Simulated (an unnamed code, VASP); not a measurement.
# Cross-check of PtSe2 between VASP and the unnamed code

Aim: how closely do two programs agree when they are given the same cell, functional and k mesh? Of the first pair: The structure shown is the start of the unnamed-code relaxation below; VASP solves that cell, so the two are compared at the walk's first step.

Method: plane waves, with VASP 6.6.1 beside it; PBE with D3(BJ), in the unnamed code.

**1. Starting point**

The structure is trigonal, space group P-3m1 (No. 164). The conventional cell has a = 3.780 Å, b = 3.780 Å, c = 5.080 Å, α = 90.00°, β = 90.00°, γ = 120.00°. Nearest to Se lie 3 Pt at 2.54 Å. Pt has 6 Se at 2.54 Å nearest. Farther neighbours and most contacts between anions are not listed.

**2. The unnamed code: relaxation, PBE with D3(BJ)**

The unnamed code runs on its default PAW (the set named soft_2) files.

The two programs are compared at the cell with which this relaxation starts, whose forces are those of its first step.

The input, input.yaml:

```yaml
crystal:
  lattice:
    - [3.78, 0.0, 0.0]
    - [-1.89, 3.2735760263, 0.0]
    - [0.0, 0.0, 5.08]
  atoms:
    - { symbol: Se, position: [0.3333333333, 0.6666666667, 0.0] }
    - { symbol: Pt, position: [0.0, 0.0, 0.2559055118] }
    - { symbol: Se, position: [0.6666666667, 0.3333333333, 0.5118110236] }
kpoints:
  mp_grid: { grid: [8, 8, 6] }
scf:
  occupations: { method: fixed }
  max_iter: 120
hamiltonian:
  xc: pbe
  dispersion: d3bj
output: {}
relax:
  f_tol: 0.01
  max_steps: 40
  cell: { fix: [a, b, angles] }
```

The run is started by

```console
$ dft run input.yaml --threads 4 --pin off --max-ram 10240MiB --backend cpu --events-out ev --progress --plain --runs-dir out
```

Numbers of over 12 decimals in the logs are rounded to 6 here.

Output:

```text
Engine: dft, x86_64-unknown-linux-gnu
Pseudopotentials: kind: paw
Pseudopotential: Se, paw, valence charge 16, recommended cutoff 420 eV (normal), Se.paw
Pseudopotential: Pt, paw, valence charge 18, recommended cutoff 420 eV (normal), Pt.paw
Functional definition: PBE
  parameter kappa = 0.804
  parameter beta = 0.066725
  exchange = pbe_x(kappa = kappa, mu = beta*pi^2/3)
  correlation = pbe_c(beta = beta)
Crystal: 3 atoms, lattice volume = 62.861 Å³
Basis set: ecut = 420 eV, 1253 PW (Γ), exchange–correlation on 54×54×72 points (8 copies of the dense FFT grid, shifted against one another)
Bands: 30, of which v1, the nominal top of the filled ones, is band 25 counted from 1 (24 counted from 0)
Symmetry: 12 space group operations
Space group: P-3m1 (ITA 164), of the structure as read, at distance tolerance 4.0e-5 Å
k-points: 50 of 384
Non-local potential: Se, projectors of the file, l = 0: 2, l = 1: 2, l = 2: 3, l = 3: 1
Non-local potential: Pt, projectors of the file, l = 0: 3, l = 1: 2, l = 2: 2, l = 3: 1
PAW form: soft (Blöchl's): semilocal exchange-correlation on the pseudo side does not see the compensation charge
PAW one-centre angular grid: Se, 590 points (default); XC on 64 Gauss nodes
PAW one-centre angular grid: Pt, 590 points (default); XC on 64 Gauss nodes
Initial density: superposition of atomic densities (neutral atoms: chi_scale 0, normalization atom), corrected by the library's trained network
Initial wavefunctions: pseudopotential atomic-orbital guess
Functional: x = pbe(κ = 0.804, μ = 0.219515), c = pbe(β = 0.066725)
SCF iter   1: F=—  HF=-23463.699837 eV  |F-HF|=—  |Δ(HF+E_count)|=         —  Δρ=3.75e-3  dr2=9.23e-3  ethr=1.77e-3  ⟨swp⟩=4.0  Hψ=4904  notcnv=0  defer=140
preconditioner: auto → Resta (q_TF=auto, 2.626 Å⁻¹)  ε∞=5.9  [insulator: Δε(μ)=0.025 eV  Ē_g=9.955 eV  n_scr=22 (ndim 8)  ℏωp=22.0 eV  f_vac=0.037  ε∞_Penn≈5.9]
SCF iter   2: F=—  HF=-23463.700299 eV  |F-HF|=—  |Δ(HF+E_count)|=   4.62e-4  Δρ=1.25e-3  dr2=9.25e-4  ethr=1.85e-5  ⟨swp⟩=2.0  Hψ=2514  notcnv=0  defer=150
SCF iter   3: F=—  HF=-23463.700385 eV  |F-HF|=—  |Δ(HF+E_count)|=   8.63e-5  Δρ=7.61e-4  dr2=2.41e-4  ethr=1.85e-6  ⟨swp⟩=2.3  Hψ=2105  notcnv=0  defer=150
SCF iter   4: F=—  HF=-23463.700495 eV  |F-HF|=—  |Δ(HF+E_count)|=   1.10e-4  Δρ=9.16e-5  dr2=5.67e-6  ethr=4.83e-7  ⟨swp⟩=2.0  Hψ=2056  notcnv=0  defer=150
SCF iter   5: F=—  HF=-23463.700492 eV  |F-HF|=—  |Δ(HF+E_count)|=   3.00e-6  Δρ=4.26e-5  dr2=1.13e-6  ethr=1.13e-8  ⟨swp⟩=2.0  Hψ=2497  notcnv=0  defer=50
SCF iter   6: F=-23463.700493 eV  HF=-23463.700493 eV  |F-HF|=1.18e-7  |Δ(HF+E_count)|=   8.30e-7  Δρ=1.13e-5  dr2=9.51e-8  ethr=2.00e-10  ⟨swp⟩=2.8  Hψ=5855  notcnv=0
SCF 1 converged in 6 iterations: F = -23463.700493 eV  dr2 = 9.51e-8
  greatest PAW one-centre occupation: 1.000 electrons in one spin orbital (limit 2), on the Pt atom at site 1 (counted from 0), in its partial waves of l = 0
relax step   1: F+E_penalty+E_count = -23463.70049330 eV  Δ(F+E_penalty+E_count) = +0.000e0 eV  max|allowed force component| = 1.446e-1 eV/Å  Δτ_max = 0.0000 Å  P = -2.762 GPa  Ω = 62.861 Å³  fix = [a, b, alpha, beta, gamma]  reactions: a -2.742, b -2.742 GPa  (6 SCF iters, dr2 threshold 1.00e-7 eV, accepted)
[...]
relax step   3: F+E_penalty+E_count = -23463.72290862 eV  Δ(F+E_penalty+E_count) = -2.162e-4 eV  max|allowed force component| = 8.586e-2 eV/Å  Δτ_max = 0.0340 Å  P = -0.269 GPa  Ω = 59.233 Å³  energy of the carried Pulay correction = +7.187e-4 eV  fix = [a, b, alpha, beta, gamma]  reactions: a -0.489, b -0.489 GPa  (5 SCF iters, dr2 threshold 3.00e-7 eV, accepted)
[...]
relax step   4: F+E_penalty+E_count = -23463.72440209 eV  Δ(F+E_penalty+E_count) = -1.493e-3 eV  max|allowed force component| = 4.481e-3 eV/Å  Δτ_max = 0.0176 Å  P = -0.442 GPa  Ω = 59.878 Å³  energy of the carried Pulay correction = +5.878e-4 eV  fix = [a, b, alpha, beta, gamma]  reactions: a -0.620, b -0.620 GPa  (5 SCF iters, dr2 threshold 3.00e-7 eV, accepted)
[...]
relax step   5: F+E_penalty+E_count = -23463.72443076 eV  Δ(F+E_penalty+E_count) = -2.868e-5 eV  max|allowed force component| = 3.900e-3 eV/Å  Δτ_max = 0.0005 Å  P = -0.349 GPa  Ω = 59.804 Å³  energy of the carried Pulay correction = +6.026e-4 eV  fix = [a, b, alpha, beta, gamma]  reactions: a -0.535, b -0.535 GPa  (4 SCF iters, dr2 threshold 1.88e-8 eV, accepted)
[...]
relax step   6: F+E_penalty+E_count = -23463.72382860 eV  Δ(F+E_penalty+E_count) = +6.022e-4 eV  max|allowed force component| = 3.924e-3 eV/Å  Δτ_max = 0.0000 Å  P = -0.345 GPa  Ω = 59.804 Å³  fix = [a, b, alpha, beta, gamma]  reactions: a -0.530, b -0.530 GPa  stress off target by 2.40e-2 GPa on what of the cell is left free  SCF on the basis re-selected at this cell (its energy is not comparable with the rows above)  (6 SCF iters)
basis re-selected at this cell: Δ(F+E_penalty+E_count) = +6.022e-4 eV, ΔP = +0.003 GPa vs the last step (what re-selecting the basis moved, of the pressure what is left beyond the Pulay correction that the steps carried, after the strain that the cell walked since its last selection, with what the two solves' SCF thresholds leave and, on support functions, any second-order correction that the steps lacked; it is no m [...]
SCF converged after 6 iterations
Free energy (F): -23463.723829 eV
Harris-Foulkes:  -23463.723829 eV  (|F-HF|=1.09e-11)
Internal energy: -23463.723829 eV  (E = F + TS)
E sigma→0 (E₀):  -23463.723829 eV
Fermi energy:    14.296900 eV
--- Per-component energies (eV) ---
  E_band       = -942.491982
  E_kinetic    = 874.409899
  E_local      = -6510.589186  (includes V_loc(G=0)·N_el)
  E_nonlocal   = -990.069484
  E_hartree    = 3018.719679
  E_xc         = -470.644731
  E_vxc        = -499.899304  (∫ρ·V_xc dr)
  E_paw        = -13278.143127  (= ΣΔE_a)
  E_vpaw       = 146.217565  (= ΣTr[D̂ρ^β])
  E_aug_tail   = -0.000995  (compensation charges beyond the density's cutoff)
  E_ewald      = -6105.945709
  E_disp       = -1.460175  (pairwise vdW)
  E_smearing   = -0.000000  (= −TS)
  E_closure    = 0.000000  (closes the sum)
  Σ components = -23463.723829   (vs F -23463.723829, Δ=0.00e0)
--- Forces (eV/Å), atoms counted from 1 ---
  atom   1  Se    -0.00000000    -0.00000000    -0.00392399
  atom   2  Pt     0.00000000     0.00000000     0.00000000
  atom   3  Se     0.00000000     0.00000000     0.00392399
  max |Σ_I F_I| component: 5.70e-32 eV/Å
--- Stress (GPa, compression-positive) ---
       -0.530149      -0.000000       0.000000
        0.000000      -0.530149       0.000000
        0.000000       0.000000       0.023973
  P = ⅓ Tr σ = -0.3454 GPa (-3.454 kbar)
--- Band table (eV; the first three rows and the last of 50) ---
  k-point 0: bands = [... 21 lower, 11.0602, 12.5070, 12.5070, 14.2969, 14.6198, 14.6198, 16.8994, 17.5984, ... 1 higher]
  k-point 1: bands = [... 21 lower, 11.0434, 12.3038, 12.3038, 13.5458, 14.9295, 14.9295, 17.1870, 18.3148, ... 1 higher]
  k-point 2: bands = [... 21 lower, 10.9236, 11.9728, 11.9728, 12.3323, 15.5215, 15.5215, 17.9538, 19.4299, ... 1 higher]
  k-point 49: bands = [... 21 lower, 9.7178, 10.0888, 11.0303, 11.1278, 15.6001, 15.8099, 19.6385, 20.2803, ... 1 higher]
--- Relaxed structure (5 steps of the walk, 5 accepted, 1 SCFs on fresh bases) ---
  F+E_penalty+E_count = -23463.72382860 eV   max|allowed force component| = 3.924e-3 eV/Å   (the final SCF, on the basis selected at the relaxed cell)
  cell:  # Å, volume = 59.8044 Å³
    - [3.780000, 0, 0]
    - [-1.890000, 3.273576, 0]
    - [0, 0, 4.833021]
  atoms:
    - { symbol: Se, position: [0.333333, 0.666667, -0.00787612] }
    - { symbol: Pt, position: [0, 0, 0.255906] }
    - { symbol: Se, position: [0.666667, 0.333333, 0.519687] }
```

Wall time 3.7 s (4 threads of Intel Xeon 6975P-C (Granite Rapids), shared host); peak memory 0.48 GiB.

Reading the cycles: dr2 is the Hartree energy of the density residual (eV), the measure of convergence; HF is the Harris–Foulkes estimate of the energy, which meets the free energy F at convergence.

**3. VASP: single point, PBE with D3(BJ), start cell, pair 1**

The same cell, functional and mesh now go to VASP, with its own data sets.

Lines of VASP's logs that name or quote its potential files are left out.

The input, INCAR:

```
SYSTEM = PtSe2
PREC = Accurate
ENCUT = 400
EDIFF = 1E-06
NELM = 120
ISMEAR = 0
SIGMA = 0.01
LREAL = .FALSE.
ALGO = Normal
GGA = PE
IVDW = 12
NBANDS = 17
LASPH = .TRUE.
LORBIT = 11
LWAVE = .FALSE.
LCHARG = .FALSE.
ISIF = 2
GGA_COMPAT = .FALSE.
```

The input, POSCAR:

```
PtSe2
1.0
    3.7800000000      0.0000000000      0.0000000000
   -1.8900000000      3.2735760000      0.0000000000
    0.0000000000      0.0000000000      5.0800000000
Se Pt
2 1
Direct
    0.3333333333      0.6666666667      0.0000000000
    0.6666666667      0.3333333333      0.5118110236
    0.0000000000      0.0000000000      0.2559055118
```

The input, KPOINTS:

```
Automatic mesh
0
Gamma
8 8 6
0 0 0
```

The projector-augmented-wave data sets are Se and Pt (PBE family, release 64).

The run is started by

```console
$ mpirun -np 1 vasp_std
```

Output:

```text
[banner, memory and clock lines left out]
running    1 mpi-ranks, on    1 nodes
 distrk:  each k-point on    1 cores,    1 groups
 distr:  one band on    1 cores,    1 groups

 POSCAR found type information on POSCAR SePt
 POSCAR found :  2 types and       3 ions
 LDA part: xc-table for (Slater+PW92), standard interpolation
 POSCAR, INCAR and KPOINTS ok, starting setup
 FFT: planning ... GRIDC
 FFT: planning ... GRID_SOFT
 FFT: planning ... GRID
 WAVECAR not read
 entering main loop
       N       E                     dE             d eps       ncg     rms          rms(c)
DAV:   1     0.915463069599E+02    0.91546E+02   -0.87294E+03  1700   0.927E+02
DAV:   2    -0.112710099440E+02   -0.10282E+03   -0.10064E+03  2165   0.193E+02
DAV:   3    -0.149972755326E+02   -0.37263E+01   -0.37053E+01  2043   0.383E+01
DAV:   4    -0.150222187445E+02   -0.24943E-01   -0.24936E-01  2218   0.342E+00
DAV:   5    -0.150224881789E+02   -0.26943E-03   -0.26943E-03  2088   0.332E-01    0.117E+01
DAV:   6    -0.145017543109E+02    0.52073E+00   -0.46588E+00  1740   0.197E+01    0.751E+00
DAV:   7    -0.142678926565E+02    0.23386E+00   -0.91290E-01  1746   0.943E+00    0.364E+00
DAV:   8    -0.142559140774E+02    0.11979E-01   -0.61243E-02  1860   0.162E+00    0.839E-01
DAV:   9    -0.142529147359E+02    0.29993E-02   -0.89073E-03  1982   0.930E-01    0.193E-01
DAV:  10    -0.142530634891E+02   -0.14875E-03   -0.16300E-03  1959   0.241E-01    0.364E-02
DAV:  11    -0.142530662087E+02   -0.27196E-05   -0.44493E-05  2186   0.440E-02    0.299E-02
DAV:  12    -0.142530675872E+02   -0.13784E-05   -0.79211E-06  1879   0.180E-02    0.882E-03
DAV:  13    -0.142530675820E+02    0.51587E-08   -0.15216E-06  1712   0.760E-03
   1 F= -.15637887E+02 E0= -.15637859E+02  d E =-.567128E-04
```

[end of part 1 of 2]

[Lines on the potential files, build, host, timing and source positions are cut from VASP's logs without a mark.]

[Logs are printed without paths, hosts, clocks, repeated set-up lines and the standing remarks that a program may print on its own settings, such as how far it seeks lower states.]

[Hosts, paths, dates, database ids (printed as entryN), source tags and the programs' standing remarks are cut or masked in the printed files.]

[VASP runs that did not converge can be left out without a line of their own.]
